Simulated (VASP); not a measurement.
Computed with PBE GGA, VASP's PBE PAW potentials (set 64) (plane waves; VASP 6.6.1).

Input for VASP

INCAR:
```
SYSTEM=MnSb
PREC=Accurate; ENCUT=480; LREAL=.FALSE.
LASPH=.TRUE.
EDIFF=1E-7; NELM=100; ALGO=Normal
LMAXMIX=4
ISMEAR=1; SIGMA=0.1
GGA=PE
MAGMOM=2*3.2 2*-0.1
ISPIN=2
ISIF=2
LWAVE=.FALSE.; LCHARG=.FALSE.; LORBIT=10
```

File POSCAR:
```
MnSb
1
    2.0397070430    -3.5328763102     0.0000000000
    2.0397070430     3.5328763102     0.0000000000
   -0.0000000000     0.0000000000     5.5961433083
Mn Sb
2 2
Direct
  0.0000000000   1.0000000000   0.5000000000
  0.0000000000   1.0000000000   0.0000000000
  0.3333330000   0.6666670000   0.2500000000
  0.6666670000   0.3333330000   0.7500000000
```

### KPOINTS
```
Automatic
0
G
 8 8 6
```

POTCAR, in this order: Mn_pv Sb (PBE.64 set). Program: vasp_std.

The resulting files:

File OSZICAR:
```
       N       E                     dE             d eps       ncg     rms          rms(c)
DAV:   1     0.298778630703E+03    0.29878E+03   -0.18515E+04  4608   0.136E+03
DAV:   2    -0.115649224725E+02   -0.31034E+03   -0.30021E+03  4110   0.380E+02
DAV:   3    -0.278083954766E+02   -0.16243E+02   -0.15709E+02  4963   0.937E+01
DAV:   4    -0.281742095040E+02   -0.36581E+00   -0.36459E+00  4360   0.135E+01
DAV:   5    -0.281814179717E+02   -0.72085E-02   -0.72053E-02  4711   0.228E+00    0.149E+01
DAV:   6    -0.296515954688E+02   -0.14702E+01   -0.35529E+01  4308   0.578E+01    0.199E+01
DAV:   7    -0.262750265631E+02    0.33766E+01   -0.14114E+01  4181   0.405E+01    0.607E+00
DAV:   8    -0.263758998695E+02   -0.10087E+00   -0.76981E-01  4192   0.478E+00    0.294E+00
DAV:   9    -0.263669755117E+02    0.89244E-02   -0.19675E-01  4326   0.363E+00    0.129E+00
DAV:  10    -0.263704705132E+02   -0.34950E-02   -0.16417E-02  4267   0.901E-01    0.766E-01
DAV:  11    -0.263716345723E+02   -0.11641E-02   -0.19906E-03  4708   0.375E-01    0.394E-01
DAV:  12    -0.263718293901E+02   -0.19482E-03   -0.11267E-03  4544   0.293E-01    0.168E-01
DAV:  13    -0.263718110190E+02    0.18371E-04   -0.16198E-04  4336   0.946E-02    0.114E-01
DAV:  14    -0.263718397546E+02   -0.28736E-04   -0.13825E-04  4473   0.996E-02    0.344E-02
DAV:  15    -0.263718408460E+02   -0.10914E-05   -0.79302E-06  4075   0.244E-02    0.105E-02
DAV:  16    -0.263718402792E+02    0.56679E-06   -0.70176E-07  4518   0.589E-03    0.162E-03
DAV:  17    -0.263718401310E+02    0.14820E-06   -0.77543E-08  2202   0.204E-03    0.199E-03
DAV:  18    -0.263718402083E+02   -0.77238E-07   -0.20818E-08  2037   0.113E-03
   1 F= -.26371840E+02 E0= -.26372221E+02  d E =0.114115E-02  mag=     6.2496
```

OUTCAR:
```
------------------------ aborting loop because EDIFF is reached ----------------------------------------
  FORCE on cell =-STRESS in cart. coord.  units (eV):
  Direction    XX          YY          ZZ          XY          YZ          ZX
  --------------------------------------------------------------------------------------
  Total        0.0720795      0.0720795     -0.0635250      0.0000000      0.0000000      0.0000000
  in kB        1.4318831      1.4318831     -1.2619444      0.0000000      0.0000000      0.0000000
  external PRESSURE =       0.5339406 kB  Pullay stress =       0.0000000 kB
  volume of cell :       80.65
      direct lattice vectors                 reciprocal lattice vectors
     2.039707043 -3.532876310  0.000000000     0.245133242 -0.141527740  0.000000000
     2.039707043  3.532876310  0.000000000     0.245133242  0.141527740  0.000000000
     0.000000000  0.000000000  5.596143308     0.000000000  0.000000000  0.178694495
 POSITION                                       TOTAL-FORCE (eV/Angst)
 -----------------------------------------------------------------------------------
      0.00000      0.00000      2.79807         0.000000     -0.000000     -0.000000
      0.00000      0.00000      0.00000         0.000000     -0.000000     -0.000000
      2.03971      1.17763      1.39904        -0.000000      0.000000     -0.000000
      2.03971     -1.17763      4.19711        -0.000000     -0.000000      0.000000
 -----------------------------------------------------------------------------------
    total drift:                                0.000000      0.000000      0.000000
  FREE ENERGIE OF THE ION-ELECTRON SYSTEM (eV)
  ---------------------------------------------------
  free  energy   TOTEN  =       -26.3718402083 eV

  energy  without entropy=      -26.3729813618  energy(sigma->0) =      -26.37222059

 total charge

# of ion       s       p       d       tot
------------------------------------------
    1        0.285   6.233   5.081  11.599
    2        0.285   6.233   5.081  11.599
    3        1.133   1.288   0.050   2.471
    4        1.133   1.288   0.050   2.471
--------------------------------------------------
tot          2.836  15.042  10.263  28.141

 magnetization (x)

# of ion       s       p       d       tot
------------------------------------------
    1        0.033   0.026   3.118   3.178
    2        0.033   0.026   3.118   3.178
    3        0.005  -0.136   0.006  -0.125
    4        0.005  -0.136   0.006  -0.125
--------------------------------------------------
tot          0.077  -0.219   6.248   6.106
```
(Selected blocks of OUTCAR.)

The compound is MnSb in the NiAs type structure. It was relaxed first, which changed the volume by -6 %.
